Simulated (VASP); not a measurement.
Computed with r2SCAN meta-GGA, VASP's PBE PAW potentials (set 64) (plane waves; VASP).

Input for VASP

**INCAR**
```
SYSTEM = SnS2
PREC = Accurate
ENCUT = 400
EDIFF = 1E-6
NELM = 100
ALGO = Normal
LREAL = .FALSE.
LASPH = .TRUE.
ISMEAR = 0
SIGMA = 0.05
METAGGA = R2SCAN
LMIXTAU = .TRUE.
LMAXMIX = 4
LWAVE = .FALSE.
LCHARG = .FALSE.
IBRION = 2
ISIF = 3
NSW = 60
EDIFFG = -0.02
```

File KPOINTS:
```
Automatic
0
Gamma
6 6 4
```

POSCAR:
```
SnS2
1
    1.8359460547    -3.1799521276     0.0000000000
    1.8359460547     3.1799521276    -0.0000000000
   -0.0000000000    -0.0000000000     6.2185828090
Sn S
1 2
Direct
  0.0000000000   0.0000000000   0.0000000000
  0.3333330000   0.6666670000   0.2350064206
  0.6666670000   0.3333330000   0.7649935794
```

POTCAR, in this order: Sn_d S (PBE.64 set). Program: vasp_std.

What VASP printed:

**OSZICAR**
```
       N       E                     dE             d eps       ncg     rms          rms(c)
DAV:   1     0.152277621776E+03    0.15228E+03   -0.11320E+04   816   0.154E+03
DAV:   2    -0.282510714846E+02   -0.18053E+03   -0.17758E+03   909   0.366E+02
DAV:   3    -0.467401778170E+02   -0.18489E+02   -0.18160E+02  1036   0.119E+02
DAV:   4    -0.472609014928E+02   -0.52072E+00   -0.52023E+00  1075   0.214E+01
DAV:   5    -0.472767683490E+02   -0.15867E-01   -0.15865E-01  1226   0.346E+00    0.908E+00
DAV:   6    -0.441163506013E+02    0.31604E+01   -0.20791E+00  1053   0.236E+01    0.709E+00
DAV:   7    -0.409725262953E+02    0.31438E+01   -0.88264E-01   924   0.681E+00    0.196E+00
DAV:   8    -0.422291717895E+02   -0.12566E+01   -0.10566E+00   862   0.802E+00    0.147E+00
DAV:   9    -0.419235186062E+02    0.30565E+00   -0.16276E-01   861   0.343E+00    0.717E-01
DAV:  10    -0.421186617663E+02   -0.19514E+00   -0.51687E-02   846   0.210E+00    0.463E-01
DAV:  11    -0.422239379367E+02   -0.10528E+00   -0.69823E-02   855   0.227E+00    0.685E-02
DAV:  12    -0.422250807227E+02   -0.11428E-02   -0.73208E-03  1052   0.832E-01    0.164E-01
DAV:  13    -0.422270655564E+02   -0.19848E-02   -0.15585E-03   933   0.418E-01    0.640E-02
DAV:  14    -0.422268357384E+02    0.22982E-03   -0.63183E-04   866   0.248E-01    0.324E-02
DAV:  15    -0.422269455906E+02   -0.10985E-03   -0.75189E-04   845   0.298E-01    0.512E-02
DAV:  16    -0.422273037154E+02   -0.35812E-03   -0.12058E-04   904   0.102E-01    0.261E-02
DAV:  17    -0.422272405697E+02    0.63146E-04   -0.10848E-05  1075   0.354E-02    0.102E-02
DAV:  18    -0.422272552214E+02   -0.14652E-04   -0.11971E-05   934   0.316E-02    0.466E-03
DAV:  19    -0.422272465366E+02    0.86849E-05   -0.26124E-06   882   0.155E-02    0.369E-03
DAV:  20    -0.422272549181E+02   -0.83815E-05   -0.66306E-07   661   0.818E-03    0.136E-03
DAV:  21    -0.422272527672E+02    0.21509E-05   -0.12067E-07   458   0.341E-03    0.516E-04
DAV:  22    -0.422272519127E+02    0.85451E-06   -0.15875E-08   427   0.115E-03
   1 F= -.42227252E+02 E0= -.42227252E+02  d E =-.422273E+02
```

**OUTCAR**
```
------------------------ aborting loop because EDIFF is reached ----------------------------------------
  FORCE on cell =-STRESS in cart. coord.  units (eV):
  Direction    XX          YY          ZZ          XY          YZ          ZX
  --------------------------------------------------------------------------------------
  Total        0.0561373      0.0561373      0.0240698     -0.0000000     -0.0000000      0.0000000
  in kB        1.2386827      1.2386829      0.5311063     -0.0000000     -0.0000000      0.0000000
  external PRESSURE =       1.0028240 kB  Pullay stress =       0.0000000 kB
  volume of cell :       72.61
      direct lattice vectors                 reciprocal lattice vectors
     1.835946055 -3.179952128  0.000000000     0.272339157 -0.157235071  0.000000000
     1.835946055  3.179952128  0.000000000     0.272339157  0.157235071  0.000000000
     0.000000000  0.000000000  6.218582809     0.000000000  0.000000000  0.160808343
 POSITION                                       TOTAL-FORCE (eV/Angst)
 -----------------------------------------------------------------------------------
      0.00000      0.00000      0.00000         0.000000     -0.000000      0.000000
      1.83595      1.05999      1.46141         0.000000      0.000000      0.002546
      1.83595     -1.05999      4.75718        -0.000000     -0.000000     -0.002546
 -----------------------------------------------------------------------------------
    total drift:                               -0.000000      0.000000      0.000000
  FREE ENERGIE OF THE ION-ELECTRON SYSTEM (eV)
  ---------------------------------------------------
  free  energy   TOTEN  =       -42.2272519127 eV

  energy  without entropy=      -42.2272519127  energy(sigma->0) =      -42.22725191

 reached required accuracy - stopping structural energy minimisation
```
(Selected blocks of OUTCAR.)

The compound is SnS2 in the 1T layered structure. It was relaxed first, which changed the volume by +7 %. The start is the result of an earlier pass.
